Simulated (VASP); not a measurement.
OSZICAR of a VASP run on CaSi$_{2}$ (space group P-3m1):

File OSZICAR:
```
       N       E                     dE             d eps       ncg     rms          rms(c)
DAV:   1     0.819168531297E+02    0.81917E+02   -0.72315E+03  1300   0.103E+03
DAV:   2    -0.113561149005E+02   -0.93273E+02   -0.90935E+02  1505   0.249E+02
DAV:   3    -0.148780216254E+02   -0.35219E+01   -0.33847E+01  2104   0.430E+01
DAV:   4    -0.150033112038E+02   -0.12529E+00   -0.12517E+00  1860   0.723E+00
DAV:   5    -0.150060048400E+02   -0.26936E-02   -0.26936E-02  1965   0.958E-01    0.565E+00
DAV:   6    -0.149034319912E+02    0.10257E+00   -0.65735E-02  1638   0.181E+00    0.335E+00
DAV:   7    -0.148573259348E+02    0.46106E-01   -0.10231E-01  1765   0.244E+00    0.184E-01
DAV:   8    -0.148573247739E+02    0.11608E-05   -0.80205E-03  1716   0.482E-01    0.928E-02
DAV:   9    -0.148573888826E+02   -0.64109E-04   -0.29149E-04  1905   0.115E-01    0.534E-02
DAV:  10    -0.148574047058E+02   -0.15823E-04   -0.33725E-05  1788   0.446E-02    0.814E-03
DAV:  11    -0.148574038431E+02    0.86271E-06   -0.43327E-06  1685   0.163E-02
   1 F= -.14857404E+02 E0= -.14857462E+02  d E =-.148574E+02
       N       E                     dE             d eps       ncg     rms          rms(c)
DAV:   1    -0.148585220355E+02   -0.11173E-02   -0.39121E-02  1345   0.178E+00    0.137E-01
DAV:   2    -0.148582143202E+02    0.30772E-03   -0.13866E-03  1649   0.356E-01    0.805E-02
DAV:   3    -0.148580664232E+02    0.14790E-03   -0.58899E-04  1961   0.210E-01    0.207E-02
DAV:   4    -0.148580613405E+02    0.50827E-05   -0.76941E-05  1672   0.759E-02    0.136E-02
DAV:   5    -0.148580597676E+02    0.15729E-05   -0.72061E-06  1770   0.228E-02    0.352E-03
DAV:   6    -0.148580594633E+02    0.30431E-06   -0.27875E-07   878   0.525E-03
   2 F= -.14858059E+02 E0= -.14858128E+02  d E =-.655620E-03
       N       E                     dE             d eps       ncg     rms          rms(c)
DAV:   1    -0.148582270866E+02   -0.16732E-03   -0.81357E-03  1330   0.812E-01    0.624E-02
DAV:   2    -0.148581639432E+02    0.63143E-04   -0.28835E-04  1641   0.162E-01    0.365E-02
DAV:   3    -0.148581330224E+02    0.30921E-04   -0.12211E-04  1927   0.960E-02    0.932E-03
DAV:   4    -0.148581317787E+02    0.12437E-05   -0.16032E-05  1665   0.346E-02    0.616E-03
DAV:   5    -0.148581311051E+02    0.67361E-06   -0.13615E-06  1255   0.104E-02
   3 F= -.14858131E+02 E0= -.14858203E+02  d E =-.727262E-03
       N       E                     dE             d eps       ncg     rms          rms(c)
DAV:   1    -0.148593690198E+02   -0.12372E-02   -0.37542E-02  1350   0.198E+00    0.189E-01
DAV:   2    -0.148585958559E+02    0.77316E-03   -0.27485E-03  1607   0.520E-01    0.110E-01
DAV:   3    -0.148582978878E+02    0.29797E-03   -0.17504E-03  2133   0.360E-01    0.404E-02
DAV:   4    -0.148582912395E+02    0.66483E-05   -0.12441E-04  1584   0.114E-01    0.190E-02
DAV:   5    -0.148583038712E+02   -0.12632E-04   -0.15393E-05  1700   0.309E-02    0.599E-03
DAV:   6    -0.148583058524E+02   -0.19812E-05   -0.12387E-06  1290   0.859E-03    0.235E-03
DAV:   7    -0.148583068342E+02   -0.98180E-06   -0.63948E-07   836   0.535E-03
   4 F= -.14858307E+02 E0= -.14858378E+02  d E =-.175729E-03
```

Which electronic solver shows in the log?

It is blocked Davidson (ALGO = Normal, or the opening steps of other solvers). The INCAR had ALGO = Normal.

Can the final energy be trusted as converged?

The run converged. It stopped with EDIFF = 1E-6, NELM = 100, NSW = 60 and EDIFFG = -0.02 after 4 ionic steps (PBEsol GGA, plane waves, VASP's PBE PAW potentials (set 64)).

The structure comes from a computed database's CaSi2 entry (P-3m1); how it stands against other phases isn't given here. This run relaxes it. Symmetry was kept, so distortions that lower it aren't found. The start is the result of an earlier pass.
